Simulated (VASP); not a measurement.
# NiCl2 (Fm-3m) in VASP: further runs

One crystal, NiCl2, is run at these levels: PBE+U; tasks: single point.

Program: VASP 6.6.1. These are calculated values, not measurements. Logs are shortened: lines on timing, memory, paths and dates and some standing lists are left out, and cuts for length are marked.

### 1 Starting point

The structure is cubic, space group Fm-3m (No. 225). Conventional cell: a = 5.992 Å, b = 5.992 Å, c = 5.992 Å, α = 90.00°, β = 90.00°, γ = 90.00°. Ni (site symmetry m-3m) is surrounded by 8 Cl at 2.59 Å. Cl (site symmetry -43m) is surrounded by 4 Ni at 2.59 Å.

The cell comes from a database or a generator and needn't be the stable form of this composition.

### 2 Single point, PBE+U, collinear spin, antiferromagnetic start

INCAR

```
SYSTEM = NiCl2
PREC     = Accurate       ! precision mode
ENCUT    = 520            ! plane-wave cutoff, eV
EDIFF    = 1E-7           ! SCF threshold, eV
ISMEAR   = 0              ! smearing method
SIGMA    = 0.05           ! smearing width, eV
LREAL    = .FALSE.        ! projectors in reciprocal space
LASPH    = .TRUE.         ! aspherical terms in the spheres
NELM     = 150            ! most SCF steps
ALGO     = Fast           ! electronic algorithm
ISIF     = 2              ! what is computed and relaxed
LWAVE    = .FALSE.        ! write WAVECAR
LCHARG   = .TRUE.         ! write CHGCAR
ISPIN    = 2              ! spin polarisation
MAGMOM   = 1 -1 0 0 0 0   ! initial moments
LORBIT   = 11             ! projections on sites
LMAXMIX  = 4              ! l up to which the mixer works
LDAU     = .TRUE.         ! DFT+U
LDAUTYPE = 2            
LDAUL    = 2 -1           ! shell
LDAUU    = 4 0            ! U, eV
LDAUJ    = 0 0          
LDAUPRINT= 1            
GGA      = PE             ! functional
LELF     = .TRUE.         ! ELF
LVHAR    = .TRUE.
```

KPOINTS

```
Automatic mesh
0
G
  6 6 6
  0 0 0
```

POSCAR

```
NiCl2
1.0
    2.9959514200      2.9959514200      5.9919028400
    2.9959514200     -2.9959514200      0.0000000000
    2.9959514200      2.9959514200      0.0000000000
Ni Cl
2 4
Direct
    0.0000000000      0.0000000000      0.0000000000
    0.5000000000      0.5000000000      0.0000000000
    0.2500000000      0.0000000000      0.2500000000
    0.7500000000      0.5000000000      0.2500000000
    0.7500000000      0.0000000000      0.7500000000
    0.2500000000      0.5000000000      0.7500000000
```

Potentials or basis: VASP PAW PBE potentials, release 64 (Ni, Cl).

Started as:

```sh
$ cat potpaw_PBE.64/Ni/POTCAR potpaw_PBE.64/Cl/POTCAR > POTCAR
$ mpirun -np 1 vasp_std > vasp.out
```

OUTCAR:

```text
SYSTEM = NiCl2
   PREC = Accurate
   ENCUT = 520
   EDIFF = 1E-7
   ISMEAR = 0
   LREAL = .FALSE.
   LASPH = .TRUE.
   NELM = 150
   ISIF = 2
   ISPIN = 2
   LORBIT = 11
   GGA = PE

 ion  position               nearest neighbor table
   1  0.000  0.000  0.000-   5 2.59   4 2.59   6 2.59   3 2.59   4 2.59   6 2.59   3 2.59   5 2.59

   2  0.500  0.500  0.000-   6 2.59   3 2.59   5 2.59   4 2.59   3 2.59   5 2.59   6 2.59   4 2.59

   3  0.250  0.000  0.250-   1 2.59   2 2.59   2 2.59   1 2.59
   4  0.750  0.500  0.250-   2 2.59   1 2.59   1 2.59   2 2.59
   5  0.750  0.000  0.750-   2 2.59   1 2.59   2 2.59   1 2.59
   6  0.250  0.500  0.750-   1 2.59   2 2.59   1 2.59   2 2.59

  LATTYP: Found a simple tetragonal cell.
 ALAT       =     4.2369151304
 C/A-ratio  =     1.4142135624

  Lattice vectors:

 A1 = (   2.9959514200,  -2.9959514200,   0.0000000000)
 A2 = (   2.9959514200,   2.9959514200,   0.0000000000)
 A3 = (   0.0000000000,   0.0000000000,   5.9919028400)

Analysis of symmetry for initial positions (statically):
=====================================================================
 Subroutine PRICEL returns following result:

  LATTYP: Found a face centered cubic cell.
 ALAT       =     5.9919028400
[... 12 lines left out ...]
 Subroutine GETGRP returns: Found 16 space group operations
 (whereof 16 operations were pure point group operations)
 out of a pool of 16 trial point group operations.

The static configuration has the point symmetry D_4h.

Analysis of symmetry for dynamics (positions and initial velocities):
=====================================================================
 Subroutine PRICEL returns following result:

  LATTYP: Found a face centered cubic cell.
 ALAT       =     5.9919028400
[... 12 lines left out ...]
 Subroutine GETGRP returns: Found 16 space group operations
 (whereof 16 operations were pure point group operations)
 out of a pool of 16 trial point group operations.

The dynamic configuration has the point symmetry D_4h.

Analysis of structural, dynamic, and magnetic symmetry:
=====================================================================
 Subroutine PRICEL returns following result:

  LATTYP: Found a face centered cubic cell.
 ALAT       =     5.9919028400
[... 12 lines left out ...]
 Subroutine GETGRP returns: Found 16 space group operations
 (whereof 16 operations were pure point group operations)
 out of a pool of 16 trial point group operations.

The overall configuration has the point symmetry D_4h.

 Subroutine INISYM returns: Found 16 space group operations
 (whereof 16 operations are pure point group operations),
 and found     2 'primitive' translations

----------------------------------------------------------------------------------------

                                     Primitive cell

  volume of cell :      53.7817

  direct lattice vectors                    reciprocal lattice vectors
     2.995951420  0.000000000  2.995951420     0.166891892 -0.166891892  0.166891892
     2.995951420  2.995951420  0.000000000     0.166891892  0.166891892 -0.166891892
     0.000000000  2.995951420  2.995951420    -0.166891892  0.166891892  0.166891892

  length of vectors
     4.236915130  4.236915130  4.236915130     0.289065236  0.289065236  0.289065236

  position of ions in fractional coordinates (direct lattice)
     0.000000000  0.000000000  0.000000000
     0.250000000  0.250000000  0.250000000
     0.750000000  0.750000000  0.750000000

  ion indices of the primitive-cell ions
   primitive index   ion index
                 1           1
                 2           3
                 3           5

----------------------------------------------------------------------------------------
[... 111 lines left out ...]
 NGX is ok and might be reduce to    56
   NGX = 27   NGY = 15   NGZ = 15

 number of electron      47.9999992 magnetization      -0.0000000

atom =   1  type =  1  l = 2

 onsite density matrix

spin component  1

  0.9860  0.0000 -0.0000 -0.0000  0.0000
  0.0000  0.9818  0.0000 -0.0000 -0.0000
 -0.0000  0.0000  0.9599 -0.0000 -0.0000
 -0.0000 -0.0000 -0.0000  0.9818 -0.0000
  0.0000 -0.0000 -0.0000 -0.0000  0.9606

spin component  2

  0.1074 -0.0000 -0.0000  0.0000 -0.0000
 -0.0000  0.7045 -0.0000  0.0000  0.0000
 -0.0000 -0.0000  0.9524  0.0000  0.0000
  0.0000  0.0000  0.0000  0.7045  0.0000
 -0.0000  0.0000  0.0000  0.0000  0.9590

 occupancies and eigenvectors

  o =  0.1074  v =  0.0000  0.0000  0.0000  0.0000  0.0000  1.0000  0.0000  0.0000  0.0000  0.0000      0.0000  0.0000  0.0000  0.0000  0.0000  0.0000  0.0000  0.0000  0.0000  0.0000
  o =  0.7045  v =  0.0000  0.0000  0.0000  0.0000  0.0000  0.0000  0.9888  0.0000 -0.1495 -0.0000      0.0000  0.0000  0.0000  0.0000  0.0000  0.0000  0.0000  0.0000  0.0000  0.0000
  o =  0.7045  v =  0.0000  0.0000  0.0000  0.0000  0.0000  0.0000  0.1495  0.0000  0.9888 -0.0000      0.0000  0.0000  0.0000  0.0000  0.0000  0.0000  0.0000  0.0000  0.0000  0.0000
  o =  0.9524  v =  0.0000  0.0000  0.0000  0.0000  0.0000  0.0000 -0.0000  1.0000 -0.0000 -0.0000      0.0000  0.0000  0.0000  0.0000  0.0000  0.0000  0.0000  0.0000  0.0000  0.0000
  o =  0.9590  v =  0.0000  0.0000  0.0000  0.0000  0.0000  0.0000 -0.0000 -0.0000 -0.0000 -1.0000      0.0000  0.0000  0.0000  0.0000  0.0000  0.0000  0.0000  0.0000  0.0000  0.0000
  o =  0.9599  v =  0.0000  0.0000  1.0000 -0.0000  0.0000  0.0000  0.0000  0.0000  0.0000  0.0000      0.0000  0.0000  0.0000  0.0000  0.0000  0.0000  0.0000  0.0000  0.0000  0.0000
  o =  0.9606  v =  0.0000  0.0000 -0.0000  0.0000  1.0000  0.0000  0.0000  0.0000  0.0000  0.0000      0.0000  0.0000  0.0000  0.0000  0.0000  0.0000  0.0000  0.0000  0.0000  0.0000
  o =  0.9818  v =  0.0000 -0.7683  0.0000 -0.6401  0.0000  0.0000  0.0000  0.0000  0.0000  0.0000      0.0000  0.0000  0.0000  0.0000  0.0000  0.0000  0.0000  0.0000  0.0000  0.0000
  o =  0.9818  v =  0.0000  0.6401 -0.0000 -0.7683  0.0000  0.0000  0.0000  0.0000  0.0000  0.0000      0.0000  0.0000  0.0000  0.0000  0.0000  0.0000  0.0000  0.0000  0.0000  0.0000
  o =  0.9860  v =  1.0000  0.0000  0.0000  0.0000  0.0000  0.0000  0.0000  0.0000  0.0000  0.0000      0.0000  0.0000  0.0000  0.0000  0.0000  0.0000  0.0000  0.0000  0.0000  0.0000

atom =   2  type =  1  l = 2

 onsite density matrix

spin component  1

  0.1074 -0.0000 -0.0000  0.0000 -0.0000
 -0.0000  0.7045  0.0000  0.0000 -0.0000
 -0.0000  0.0000  0.9524  0.0000 -0.0000
  0.0000  0.0000  0.0000  0.7045  0.0000
 -0.0000 -0.0000 -0.0000  0.0000  0.9590

spin component  2

  0.9860  0.0000 -0.0000 -0.0000  0.0000
  0.0000  0.9818  0.0000 -0.0000 -0.0000
 -0.0000  0.0000  0.9599 -0.0000 -0.0000
 -0.0000 -0.0000 -0.0000  0.9818 -0.0000
  0.0000 -0.0000 -0.0000 -0.0000  0.9606

 occupancies and eigenvectors

  o =  0.1074  v =  1.0000  0.0000  0.0000  0.0000  0.0000  0.0000  0.0000  0.0000  0.0000  0.0000      0.0000  0.0000  0.0000  0.0000  0.0000  0.0000  0.0000  0.0000  0.0000  0.0000
  o =  0.7045  v =  0.0000 -0.9935  0.0000  0.1138 -0.0000  0.0000  0.0000  0.0000  0.0000  0.0000      0.0000  0.0000  0.0000  0.0000  0.0000  0.0000  0.0000  0.0000  0.0000  0.0000
  o =  0.7045  v =  0.0000  0.1138 -0.0000  0.9935  0.0000  0.0000  0.0000  0.0000  0.0000  0.0000      0.0000  0.0000  0.0000  0.0000  0.0000  0.0000  0.0000  0.0000  0.0000  0.0000
  o =  0.9524  v =  0.0000  0.0000  1.0000 -0.0000 -0.0000  0.0000  0.0000  0.0000  0.0000  0.0000      0.0000  0.0000  0.0000  0.0000  0.0000  0.0000  0.0000  0.0000  0.0000  0.0000
  o =  0.9590  v =  0.0000  0.0000 -0.0000  0.0000 -1.0000  0.0000  0.0000  0.0000  0.0000  0.0000      0.0000  0.0000  0.0000  0.0000  0.0000  0.0000  0.0000  0.0000  0.0000  0.0000
  o =  0.9599  v =  0.0000  0.0000  0.0000  0.0000  0.0000  0.0000  0.0000  1.0000 -0.0000 -0.0000      0.0000  0.0000  0.0000  0.0000  0.0000  0.0000  0.0000  0.0000  0.0000  0.0000
  o =  0.9606  v =  0.0000  0.0000  0.0000  0.0000  0.0000  0.0000  0.0000 -0.0000  0.0000 -1.0000      0.0000  0.0000  0.0000  0.0000  0.0000  0.0000  0.0000  0.0000  0.0000  0.0000
  o =  0.9818  v =  0.0000  0.0000  0.0000  0.0000  0.0000  0.0000  0.2046 -0.0000  0.9788  0.0000      0.0000  0.0000  0.0000  0.0000  0.0000  0.0000  0.0000  0.0000  0.0000  0.0000
  o =  0.9818  v =  0.0000  0.0000  0.0000  0.0000  0.0000  0.0000 -0.9788  0.0000  0.2046 -0.0000      0.0000  0.0000  0.0000  0.0000  0.0000  0.0000  0.0000  0.0000  0.0000  0.0000
  o =  0.9860  v =  0.0000  0.0000  0.0000  0.0000  0.0000  1.0000  0.0000  0.0000  0.0000  0.0000      0.0000  0.0000  0.0000  0.0000  0.0000  0.0000  0.0000  0.0000  0.0000  0.0000

 number of electron      47.9999992 magnetization       0.0000000

 Free energy of the ion-electron system (eV)
  ---------------------------------------------------
  ext. energy  EPLUGINS =         0.00000000
  ---------------------------------------------------
  free energy    TOTEN  =       -14.81529051 eV

  energy without entropy =      -14.80867885  energy(sigma->0) =      -14.81198468

 E-fermi :   4.3647     XC(G=0): -10.0876

 val. band max:        4.3642873823   @ k =   0.3333   0.5000   0.0000
 cond. band min:       4.3808623564   @ k =   0.5000   0.5000   0.1667
 fundamental gap:      0.0165749741
 Fermi energy:         4.3647085749

 spin component 1

 k-point     1 :       0.0000    0.0000    0.0000
  band No.  band energies     occupation
      1     -11.8752      1.00000
      2     -10.8464      1.00000
      3     -10.0497      1.00000
      4      -9.1843      1.00000
      5      -2.1087      1.00000
      6      -1.2325      1.00000
[... 1481 lines left out ...]
     27       9.3761      0.00000
     28       9.6313      0.00000

 [... further k-points ...]

------------------------ aborting loop because EDIFF is reached ----------------------------------------

  FORCE on cell =-STRESS in cart. coord.  units (eV):
  Direction    XX          YY          ZZ          XY          YZ          ZX
  --------------------------------------------------------------------------------------
  -------------------------------------------------------------------------------------
  Total        3.7661708      3.7661708      2.7342950      0.0000000     -0.0000000      0.0000000
  in kB       56.0978610     56.0978610     40.7278662      0.0000000     -0.0000000      0.0000000
  external PRESSURE =      50.9745294 kB  Pullay stress =       0.0000000 kB

 VOLUME and BASIS-vectors are now :
 -----------------------------------------------------------------------------
  energy-cutoff  :      520.00
  volume of cell :      107.56
      direct lattice vectors                 reciprocal lattice vectors
     2.995951420  2.995951420  5.991902840     0.000000000  0.000000000  0.166891892
     2.995951420 -2.995951420  0.000000000     0.166891892 -0.166891892  0.000000000
     2.995951420  2.995951420  0.000000000     0.166891892  0.166891892 -0.166891892

 POSITION                                       TOTAL-FORCE (eV/Angst)
 -----------------------------------------------------------------------------------
      0.00000      0.00000      0.00000        -0.000000     -0.000000     -0.000000
      2.99595      0.00000      2.99595        -0.000000     -0.000000     -0.000000
      1.49798      1.49798      1.49798         0.000000     -0.000000      0.000000
      4.49393      1.49798      4.49393        -0.000000      0.000000      0.000000
      4.49393      4.49393      4.49393        -0.000000      0.000000     -0.000000
      4.49393      1.49798      1.49798         0.000000      0.000000     -0.000000
 -----------------------------------------------------------------------------------
    total drift:                                0.000000      0.000000      0.000000

  FREE ENERGIE OF THE ION-ELECTRON SYSTEM (eV)
  ---------------------------------------------------
  free  energy   TOTEN  =       -14.8152905082 eV

  energy  without entropy=      -14.8086788548  energy(sigma->0) =      -14.81198468

 total charge

# of ion       s       p       d       tot
------------------------------------------
    1        0.248   0.244   8.278   8.770
    2        0.248   0.244   8.278   8.770
    3        1.620   3.481   0.000   5.101
    4        1.620   3.481   0.000   5.101
    5        1.620   3.481   0.000   5.101
    6        1.620   3.481   0.000   5.101
--------------------------------------------------
tot          6.976  14.413  16.555  37.944

 magnetization (x)

# of ion       s       p       d       tot
------------------------------------------
    1        0.005   0.002   1.442   1.449
    2       -0.005  -0.002  -1.442  -1.449
    3        0.000   0.000   0.000   0.000
    4        0.000   0.000   0.000   0.000
    5        0.000   0.000   0.000   0.000
    6        0.000   0.000   0.000   0.000
--------------------------------------------------
tot          0.000   0.000   0.000   0.000
```

Run time: 3 min. Hardware: 1 thread of Intel Xeon 6975P-C (Granite Rapids), shared host; peak memory 0.36 GiB.

The run converged, but a check on its numbers failed (symmetry, net force, bounds or a known fault of this set-up), so they aren't taken as properties of the crystal.

Caveat: the result breaks the symmetry of the cell.

### 3 Single point, PBE+U, collinear spin, zero start

INCAR

```
  PREC = Accurate
  ENCUT = 520
  EDIFF = 1E-6
  ISMEAR = 0
  SIGMA = 0.05
  LREAL = F
  LASPH = T
  NELM = 100
  ALGO = Normal
  ISIF = 2
  LWAVE = F
  LCHARG = F
  ISPIN = 2
  MAGMOM = 0 0 0
  LORBIT = 11
  LMAXMIX = 4
  LDAU = T
  LDAUTYPE = 2
  LDAUL = 2 -1
  LDAUU = 4 0
  LDAUJ = 0 0
  LDAUPRINT = 1
  GGA = PE
  NBANDS = 23
```

KPOINTS

```
Automatic mesh
0
Gamma
  6 6 6
```

POSCAR

```
NiCl2
1.0
    0.0000000000      2.9959514200      2.9959514200
    2.9959514200      0.0000000000      2.9959514200
    2.9959514200      2.9959514200      0.0000000000
Ni Cl
1 2
Direct
    0.0000000000      0.0000000000      0.0000000000
    0.2500000000      0.2500000000      0.2500000000
    0.7500000000      0.7500000000      0.7500000000
```

Potentials or basis: VASP PAW PBE potentials, release 64 (Ni, Cl).

Started as:

```sh
$ cat potpaw_PBE.64/Ni/POTCAR potpaw_PBE.64/Cl/POTCAR > POTCAR
$ mpirun -np 1 vasp_std > vasp.out
```

Run time: 23 s. Hardware: 1 thread of Intel Xeon 6975P-C (Granite Rapids), shared host; peak memory 0.2 GiB.

The run converged. Its results:

```yaml
Free_energy: -6.2054 eV
Pressure: 1.5 GPa
Band_gap_on_the_k_mesh: none (metal or under the smearing width)
Net_moment: 0.00 μB per cell
Valence_electrons_inside_the_program's_atomic_spheres: Ni 8.91; Cl 5.05
```

Levels at points of the mesh, in eV from the Fermi level:
Spin up:
```
           k point  band 9  band 10  band 11  band 12  band 13  band 14  band 15  band 16
(0.00, 0.00, 0.00)   -1.59    -1.59     0.02     0.02     0.02     3.61     5.76     5.76
(0.50, 0.00, 0.00)   -1.66    -1.66    -0.90    -0.03    -0.03     5.81     8.20     8.99
(0.50, 0.50, 0.00)   -1.68    -0.90    -0.48     0.31     0.31     3.74     7.66     9.92
```
Spin down:
```
           k point  band 8  band 9  band 10  band 11  band 12  band 13  band 14  band 15  band 16  band 17
(0.00, 0.00, 0.00)   -1.59   -1.59    -1.59     0.02     0.02     0.02     3.61     5.76     5.76     5.76
(0.50, 0.00, 0.00)   -3.31   -1.66    -1.66    -0.90    -0.03    -0.03     5.81     8.20     8.99     8.99
(0.50, 0.50, 0.00)   -1.69   -1.68    -0.90    -0.48     0.31     0.31     3.74     7.66     9.92    10.00
```

Eigenvalues of the final occupation matrices:
```
    site  spin  trace               eigenvalues
site 1 d     1   4.24  0.78 0.78 0.78 0.95 0.95
site 1 d     2   4.24  0.78 0.78 0.78 0.95 0.95
```

(Continued in part 2 of 2.)
